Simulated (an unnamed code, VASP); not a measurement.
# Cross-check of Zn5Si7O19 (silicate glass) between VASP and the unnamed code, part 2 of 2

One calculation is typed for both programs; each brings its own data sets. How far apart do they land? Of the first pair: The structure shown is the start of the unnamed-code relaxation below; VASP solves that cell, so the two are compared at the walk's first step.

VASP 6.6.1 and the unnamed code.

So far. Step 3 (VASP: single point, PBE, start cell, pair 1): The run ends at a pressure of 7.43 GPa, with forces up to 2.7 eV/Å.

### Step 6. VASP: single point, PBE, relaxed cell, pair 2

Level of this step: PBE; plane waves and PAW (Si, Zn, O) (VASP).

The same cell, functional, mesh and smearing now go to VASP, with its own data sets.

INCAR

```
SYSTEM = Zn5Si7O19
PREC = Accurate
ENCUT = 600
EDIFF = 1E-06
NELM = 120
ISMEAR = -1
SIGMA = 0.05
LREAL = Auto
ALGO = Normal
GGA = PE
NBANDS = 124
LORBIT = 11
LWAVE = .FALSE.
LCHARG = .FALSE.
ISIF = 2
LASPH = .TRUE.
GGA_COMPAT = .FALSE.
EFERMI = MIDGAP
KPAR = 4
```

POSCAR

```
Zn5Si7O19
1.0
    7.5224798278      0.0117373332     -0.2309353102
    0.0117373332      7.3114090496      0.3617410644
   -0.2309353102      0.3617410644      7.0919336023
Si Zn O
7 5 19
Direct
    0.4224578071      0.8971501081      0.7781958273
    0.4847821129      0.0315115527      0.1871460633
    0.8147968983      0.4599008241      0.9290471863
    0.0417256422      0.7588450958      0.6953041646
    0.2493244651      0.2417268392      0.6286937520
    0.5489652969      0.5346408622      0.6192904499
    0.1680573669      0.7603666754      0.2684788443
    0.4971561073      0.4881817934      0.1957404521
    0.1513464104      0.3217670834      0.1715383524
    0.8787134574      0.0966540558      0.4441752767
    0.9803517503      0.0601923650      0.9239789634
    0.7766977866      0.7509580523      0.2521811945
    0.4105426813      0.2405080704      0.1764048768
    0.4031333569      0.0777954443      0.6235070237
    0.6404776508      0.5658368731      0.4175828208
    0.9071414538      0.2815355463      0.0583662722
    0.5134583196      0.9547216057      0.9794290925
    0.0744613356      0.7178721929      0.4759981726
    0.9626308416      0.5803749685      0.8128986317
    0.9985044493      0.8644930130      0.1435701600
    0.5375151820      0.7351025199      0.7011861112
    0.2264808318      0.8073439924      0.8124030857
    0.2406342510      0.5743617809      0.1903449280
    0.6804603704      0.9984037968      0.3040699240
    0.9077840645      0.9374686770      0.6893792508
    0.1681267397      0.2187999565      0.8326301275
    0.7046996387      0.5833302965      0.0612158282
    0.6708055897      0.3907123227      0.7681884549
    0.3545532278      0.4386424905      0.5902221098
    0.3368418888      0.8967473008      0.2883910432
    0.0973310251      0.2314418447      0.4468575597
```

KPOINTS

```
Automatic mesh
0
Gamma
2 2 2
0 0 0
```

The projector-augmented-wave data sets are Si, Zn and O (PBE family, release 64).

Launch:

```bash
$ mpirun -np 4 vasp_std
```

The program printed:

```text
[... set-up lines as in an earlier step ...]
 entering main loop
       N       E                     dE             d eps       ncg     rms          rms(c)
DAV:   1     0.275431420488E+04    0.27543E+04   -0.98854E+04  1984   0.203E+03
DAV:   2     0.260078696083E+03   -0.24942E+04   -0.23665E+04  2184   0.536E+02
DAV:   3    -0.208174967432E+03   -0.46825E+03   -0.45812E+03  2160   0.233E+02
DAV:   4    -0.239508153621E+03   -0.31333E+02   -0.31055E+02  2344   0.664E+01
[...]
DAV:  17    -0.208181957803E+03    0.23490E-05   -0.64376E-05  2760   0.123E-01    0.642E-03
DAV:  18    -0.208181960107E+03   -0.23044E-05   -0.18545E-05  2160   0.190E-02    0.320E-03
DAV:  19    -0.208181960473E+03   -0.36543E-06   -0.29723E-06  1800   0.177E-02
   1 F= -.20818196E+03 E0= -.20818196E+03  d E =-.175707E-12
```

From OUTCAR (step 6):

```text
  Total        0.4512079      0.2941344      0.0529424      0.1356247      0.0931856      0.0035966
  in kB        1.8599300      1.2124554      0.2182347      0.5590603      0.3841216      0.0148257
  external PRESSURE =       1.0968734 kB  Pullay stress =       0.0000000 kB

 POSITION                                       TOTAL-FORCE (eV/Angst)
 -----------------------------------------------------------------------------------
      3.00875      6.84590      5.74589         0.058173     -0.039057      0.019432
      3.60391      0.30378      1.22667         0.025727     -0.025895      0.018205
      5.92014      3.70816      6.56694         0.031802      0.020935      0.001127
      0.16222      5.80024      5.19592         0.009938     -0.069281     -0.006558
      1.73319      1.99771      4.48852         0.022042      0.047042     -0.072185
      3.99284      4.13944      4.45859        -0.016013      0.011508     -0.010164
      1.21113      5.65844      2.14028         0.004371      0.014092      0.030005
      3.70037      3.64594      1.44996        -0.004049     -0.005440     -0.005129
      1.10266      2.41640      1.29798        -0.012078     -0.017947     -0.008818
      6.50866      0.87767      2.98210        -0.031495      0.019208     -0.001469
      7.16200      0.78584      6.34817        -0.038187     -0.034586      0.019235
      5.79327      5.59090      1.88074         0.005283     -0.000502      0.012399
      3.05038      1.82708      1.24324         0.008540     -0.020404     -0.010298
      2.88949      0.79907      4.35691        -0.001513      0.021846     -0.012809
[...]
-----------------------------------------------------------------------------------
    total drift:                                0.008035     -0.006950      0.002554

  FREE ENERGIE OF THE ION-ELECTRON SYSTEM (eV)
  ---------------------------------------------------
  free  energy   TOTEN  =      -208.1819604728 eV

  energy  without entropy=     -208.1819604728  energy(sigma->0) =     -208.18196047

[... 1 part as in an earlier step ...]

[... 2 further parts left out ...]
[key lines of the parts left out:]
E-fermi :   3.0138
```

The run ends at a pressure of 0.11 GPa, with forces up to 0.089 eV/Å.

### Step 7. Side by side

What differs besides the data sets and the points named for the pairs above, as far as they apply: the cutoff is 420 eV in the unnamed code and 600 eV in VASP (PREC = Accurate, projectors in real space); the unnamed code's pressure holds a Pulay correction, VASP's none. Total energies have different zeros and are not compared.

Compared:

```csv
quantity,unnamed code,VASP,difference
pressure (GPa),0.00,0.11,-0.11
gap on the k mesh (eV),3.013,3.007,+0.006
```

Forces on 7 of the 31 atoms, those with the largest forces and the largest differences (eV/Å; atoms numbered as in POSCAR):

```csv
atom,"unnamed code x, y, z","VASP x, y, z"
Si1,"0.004, -0.015, -0.003","0.058, -0.039, 0.019"
Si4,"0.006, -0.009, -0.012","0.010, -0.069, -0.007"
Si5,"-0.002, 0.005, -0.017","0.022, 0.047, -0.072"
Zn11,"0.002, -0.010, -0.004","-0.038, -0.035, 0.019"
O24,"-0.012, 0.003, -0.013","-0.047, 0.015, -0.027"
O26,"-0.004, 0.003, 0.010","0.014, 0.034, 0.052"
O31,"0.009, 0.002, -0.002","0.048, 0.025, 0.010"
```

The forces differ by 20 meV/Å r.m.s., where the r.m.s. force is 0.008 eV/Å in the unnamed code and 0.023 eV/Å in VASP: the atoms lie near their places of rest in the unnamed code, so a percentage would say little (all taken over all components). A gap on the mesh is an upper bound, since the band edges may lie between its points.

### Step 8. Summary of results

- r.m.s. force difference (single point, PBE, start cell, pair 1): 2.2 % of the r.m.s. force
- r.m.s. force difference (single point, PBE, relaxed cell, pair 2): 20 meV/Å

What this shows: The r.m.s. force difference is 20 meV/Å (single point, PBE, relaxed cell, pair 2), beyond the 12 meV/Å picked in this series as the mark of a large difference. What causes the difference of the single point, PBE, relaxed cell, pair 2 pair stays open here. Such differences can come from data sets, numerical settings and the points named under the comparisons, not from the functional's error against experiment.

[Lines on the potential files, build, host, timing and source positions are cut from VASP's logs without a mark.]

[Logs are printed without paths, hosts, clocks, repeated set-up lines and the standing remarks that a program may print on its own settings, such as how far it seeks lower states.]

[Hosts, paths, dates, database ids (printed as entryN), source tags and the programs' standing remarks are cut or masked in the printed files.]

[VASP runs that did not converge can be left out without a line of their own.]
